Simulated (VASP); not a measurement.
Computed with modified Becke-Johnson potential (mBJ), VASP's PBE PAW potentials (set 64) (plane waves; VASP).

The input files of a VASP run:

### POSCAR
```
ZnS
1
    5.5102071548     0.0000000000     0.0000000000
    0.0000000000     3.9022728153     0.0000000000
    0.0000000000     0.0000000000     3.7180779555
Zn S
2 2
Direct
  0.9960435885   0.0000000000   0.0000000000
  0.4960435885   0.5000000000   0.5000000000
  0.2539564115   0.0000000000   0.5000000000
  0.7539564115   0.5000000000   0.0000000000
```

### KPOINTS
```
Automatic mesh
0
Gamma
4 6 6
0 0 0
```

File KPOINTS_OPT:
```
k-points along high-symmetry lines
15
Line-mode
Reciprocal
  0.000000   0.000000   0.000000 ! GAMMA
  0.500000   0.500000   0.000000 ! S

  0.000000   0.000000   0.000000 ! GAMMA
  0.000000   0.000000   0.500000 ! Z

  0.000000   0.000000   0.000000 ! GAMMA
  0.500000   0.000000   0.000000 ! X

  0.000000   0.000000   0.000000 ! GAMMA
  0.000000   0.500000   0.000000 ! Y

  0.000000   0.000000   0.000000 ! GAMMA
  0.500000   0.000000   0.500000 ! U

  0.000000   0.000000   0.000000 ! GAMMA
  0.000000   0.500000   0.500000 ! T

  0.500000   0.500000   0.000000 ! S
  0.500000   0.500000   0.500000 ! R

  0.000000   0.000000   0.500000 ! Z
  0.500000   0.500000   0.500000 ! R
```

**INCAR**
```
SYSTEM  =  ZnS
PREC  =  Accurate; ENCUT  =  400; LREAL  =  .FALSE.
LASPH  =  .TRUE.
EDIFF  =  1E-6; NELM  =  200; ALGO  =  Normal
LMAXMIX  =  4; LMIXTAU  =  .TRUE.
ISMEAR  =  0; SIGMA  =  0.05
METAGGA  =  MBJ
ISIF  =  0
LWAVE  =  .FALSE.; LCHARG  =  .FALSE.; LORBIT  =  11
```

POTCAR, in this order: Zn S (PBE.64 set). Program: vasp_std. Read from the step before: WAVECAR.

The run wrote:

File OUTCAR:
```
 ion  position               nearest neighbor table
   1  0.996  0.000  0.000-   3 2.34   3 2.34   4 2.36   4 2.36
   2  0.496  0.500  0.500-   4 2.34   4 2.34   3 2.36   3 2.36
   3  0.254  0.000  0.500-   1 2.34   1 2.34   2 2.36   2 2.36
   4  0.754  0.500  0.000-   2 2.34   2 2.34   1 2.36   1 2.36
  LATTYP: Found a simple orthorhombic cell.
 ALAT       =     3.7180779555
 B/A-ratio  =     1.0495403437
 C/A-ratio  =     1.4820042024
 Subroutine PRICEL returns following result:
  LATTYP: Found a body centered orthorhombic cell.
 ALAT       =     3.7180779555
 B/A-ratio  =     1.0495403437
 C/A-ratio  =     1.4820042024
 Subroutine GETGRP returns: Found  4 space group operations
The static configuration has the point symmetry C_2v.
The dynamic configuration has the point symmetry C_2v.
 Subroutine INISYM returns: Found  4 space group operations
 Subroutine IBZKPT returns following result:
 Found     48 irreducible k-points:

 Following reciprocal coordinates:
            Coordinates               Weight
  0.000000  0.000000  0.000000      1.000000
  0.250000  0.000000  0.000000      2.000000
  0.500000  0.000000  0.000000      1.000000
  0.000000  0.166667  0.000000      2.000000
  0.250000  0.166667  0.000000      4.000000
  0.500000  0.166667  0.000000      2.000000
  0.000000  0.333333  0.000000      2.000000
  0.250000  0.333333  0.000000      4.000000
  0.500000  0.333333  0.000000      2.000000
  0.000000  0.500000  0.000000      1.000000
  0.250000  0.500000  0.000000      2.000000
  0.500000  0.500000  0.000000      1.000000
  0.000000  0.000000  0.166667      2.000000
  0.250000  0.000000  0.166667      4.000000
  0.500000  0.000000  0.166667      2.000000
  0.000000  0.166667  0.166667      4.000000
  0.250000  0.166667  0.166667      8.000000
  0.500000  0.166667  0.166667      4.000000
  0.000000  0.333333  0.166667      4.000000
  0.250000  0.333333  0.166667      8.000000
  0.500000  0.333333  0.166667      4.000000
  0.000000  0.500000  0.166667      2.000000
  0.250000  0.500000  0.166667      4.000000
  0.500000  0.500000  0.166667      2.000000
  0.000000  0.000000  0.333333      2.000000
  0.250000  0.000000  0.333333      4.000000
  0.500000  0.000000  0.333333      2.000000
  0.000000  0.166667  0.333333      4.000000
  0.250000  0.166667  0.333333      8.000000
  0.500000  0.166667  0.333333      4.000000
  0.000000  0.333333  0.333333      4.000000
  0.250000  0.333333  0.333333      8.000000
  0.500000  0.333333  0.333333      4.000000
  0.000000  0.500000  0.333333      2.000000
  0.250000  0.500000  0.333333      4.000000
  0.500000  0.500000  0.333333      2.000000
  0.000000  0.000000  0.500000      1.000000
  0.250000  0.000000  0.500000      2.000000
  0.500000  0.000000  0.500000      1.000000
  0.000000  0.166667  0.500000      2.000000
   k-points           NKPTS =     48   k-points in BZ     NKDIM =     48   number of bands    NBANDS=     22
   number of dos      NEDOS =    301   number of ions     NIONS =      4
   total plane-waves  NPLWV =  24192
   dimension x,y,z NGX =    36 NGY =   28 NGZ =   24
   dimension x,y,z NGXF=    72 NGYF=   56 NGZF=   48
   ions per type =               2   2
   PREC   = accura    normal or accurate (medium, high low for compatibility)
   ISTART =      1    job   : 0-new  1-cont  2-samecut
   ICHARG =      0    charge: 1-file 2-atom 10-const
   ISPIN  =      1    spin polarized calculation?
   LNONCOLLINEAR =      F non collinear calculations
   LSORBIT =      F    spin-orbit coupling
...
```

**OSZICAR**
```
       N       E                     dE             d eps       ncg     rms          rms(c)
DAV:   1     0.259681976666E+03    0.25968E+03   -0.39735E+00  2656   0.349E+01    0.814E+00
DAV:   2     0.259188255557E+03   -0.49372E+00   -0.47588E+00  2436   0.229E+01    0.259E+01
DAV:   3     0.258656475390E+03   -0.53178E+00   -0.49796E-01  2190   0.579E+00    0.305E+01
DAV:   4     0.259419591908E+03    0.76312E+00   -0.64382E-01  2128   0.663E+00    0.184E+01
DAV:   5     0.261082028788E+03    0.16624E+01   -0.49710E-01  2128   0.519E+00    0.101E+01
DAV:   6     0.261386256618E+03    0.30423E+00   -0.39222E-02  2196   0.172E+00    0.101E+01
DAV:   7     0.261072451271E+03   -0.31381E+00   -0.33599E-02  2112   0.100E+00    0.128E+01
DAV:   8     0.262508101375E+03    0.14357E+01   -0.23276E-01  2160   0.487E+00    0.761E+00
DAV:   9     0.262431664893E+03   -0.76436E-01   -0.17866E-01  2152   0.501E+00    0.911E-01
DAV:  10     0.262604741294E+03    0.17308E+00   -0.99098E-03  2232   0.107E+00    0.106E+00
DAV:  11     0.262628920220E+03    0.24179E-01   -0.25311E-03  2744   0.524E-01    0.837E-01
DAV:  12     0.262703466695E+03    0.74546E-01   -0.27460E-03  2172   0.363E-01    0.375E-01
DAV:  13     0.262665930185E+03   -0.37537E-01   -0.80441E-04  2418   0.286E-01    0.575E-01
DAV:  14     0.262719607593E+03    0.53677E-01   -0.53432E-04  2220   0.189E-01    0.361E-01
DAV:  15     0.262754962170E+03    0.35355E-01   -0.29459E-04  2372   0.135E-01    0.150E-01
DAV:  16     0.262780196119E+03    0.25234E-01   -0.13132E-04  2460   0.128E-01    0.113E-01
DAV:  17     0.262782114994E+03    0.19189E-02   -0.36086E-05  2202   0.577E-02    0.939E-02
DAV:  18     0.262780480926E+03   -0.16341E-02   -0.64417E-06  2160   0.204E-02    0.133E-01
DAV:  19     0.262784030253E+03    0.35493E-02   -0.14053E-06  1572   0.121E-02    0.880E-02
DAV:  20     0.262787663615E+03    0.36334E-02   -0.15631E-06  1590   0.168E-02    0.410E-02
DAV:  21     0.262787962918E+03    0.29930E-03   -0.99351E-07  1134   0.736E-03    0.328E-02
DAV:  22     0.262789060881E+03    0.10980E-02   -0.21748E-07  1098   0.462E-03    0.216E-02
DAV:  23     0.262790415997E+03    0.13551E-02   -0.10489E-07  1098   0.284E-03    0.386E-03
DAV:  24     0.262790830286E+03    0.41429E-03   -0.73435E-08  1092   0.279E-03    0.508E-04
DAV:  25     0.262790912347E+03    0.82061E-04   -0.18397E-08  1092   0.144E-03    0.277E-04
DAV:  26     0.262790892853E+03   -0.19494E-04   -0.64721E-09  1092   0.988E-04    0.294E-04
DAV:  27     0.262790876927E+03   -0.15925E-04   -0.36885E-09  1092   0.935E-04    0.165E-03
DAV:  28     0.262790817687E+03   -0.59240E-04   -0.11983E-09  1092   0.316E-04    0.105E-03
DAV:  29     0.262790813810E+03   -0.38777E-05   -0.38669E-10  1092   0.181E-04    0.103E-03
DAV:  30     0.262790813821E+03    0.11007E-07   -0.63941E-11  1092   0.631E-05
   1 F= 0.26279081E+03 E0= 0.26279081E+03  d E =-.626601E-12
       N       E                     dE             ncg
       N       E                     dE             ncg
       N       E                     dE             ncg
```

**OUTCAR**
```
------------------------ aborting loop because EDIFF is reached ----------------------------------------
  volume of cell :       79.95
      direct lattice vectors                 reciprocal lattice vectors
     5.510207155  0.000000000  0.000000000     0.181481380  0.000000000  0.000000000
     0.000000000  3.902272815  0.000000000     0.000000000  0.256260914  0.000000000
     0.000000000  0.000000000  3.718077956     0.000000000  0.000000000  0.268956168
  FREE ENERGIE OF THE ION-ELECTRON SYSTEM (eV)
  ---------------------------------------------------
  free  energy   TOTEN  =       262.7908138208 eV

  energy  without entropy=      262.7908138208  energy(sigma->0) =      262.79081382

     CMBJ =    1.0000

     CMBJA=   -0.0120

     CMBJB=    1.0230

     CMBJE=    0.5000

    CMBJ =    1.2874

 total charge

# of ion       s       p       d       tot
------------------------------------------
    1        0.409   0.403   9.820  10.632
    2        0.409   0.403   9.820  10.632
    3        1.394   2.652   0.000   4.046
    4        1.394   2.652   0.000   4.046
--------------------------------------------------
tot          3.606   6.110  19.640  29.356
```
(Selected blocks of OUTCAR.)

### OUTCAR
```
 val. band max:        2.3685369079   @ k =   0.0000   0.0000   0.0000

 cond. band min:       5.8165063806   @ k =   0.0000   0.0000   0.0000


 Fermi energy:         2.5896734983

 k-point     1 :       0.0000    0.0000    0.0000
  band No.  band energies     occupation
      1     -10.7179      2.00000
      2      -9.6905      2.00000
      3      -3.6111      2.00000
      4      -3.6097      2.00000
      5      -3.5832      2.00000
      6      -3.5017      2.00000
      7      -3.2711      2.00000
      8      -3.2407      2.00000
      9      -3.0036      2.00000
     10      -2.9984      2.00000
     11      -2.9357      2.00000
     12      -2.8564      2.00000
     13      -1.8181      2.00000
     14       0.0859      2.00000
     15       0.5687      2.00000
     16       2.1125      2.00000
     17       2.1471      2.00000
     18       2.3685      2.00000
     19       5.8165      0.00000
     20       6.7279      0.00000
     21       7.8068      0.00000
     22       9.4781      0.00000

 k-point     2 :       0.2500    0.0000    0.0000
  band No.  band energies     occupation
      1     -10.5861      2.00000
      2      -9.8634      2.00000
      3      -3.6160      2.00000
      4      -3.5682      2.00000
      5      -3.5463      2.00000
      6      -3.5431      2.00000
      7      -3.3281      2.00000
      8      -3.3112      2.00000
      9      -3.0194      2.00000
     10      -2.9963      2.00000
     11      -2.9892      2.00000
     12      -2.9449      2.00000
     13      -1.2041      2.00000
     14       0.3480      2.00000
     15       0.8039      2.00000
     16       1.3610      2.00000
     17       1.7557      2.00000
     18       2.0609      2.00000
     19       6.7305      0.00000
     20       7.0422      0.00000
     21       8.0266      0.00000
     22       9.1984      0.00000

 k-point     3 :       0.5000    0.0000    0.0000
  band No.  band energies     occupation
      1     -10.2442      2.00000
...
```

mBJ is a potential without an energy functional, so only the levels count.

The compound is ZnS in the zinc blende structure. This cell is bulk crystal without vacuum or surfaces, strained as in a (110) film: about +3 % along both in-plane axes, a and b, counted from the lattice relaxed with PBEsol, which is smaller than the measured one.
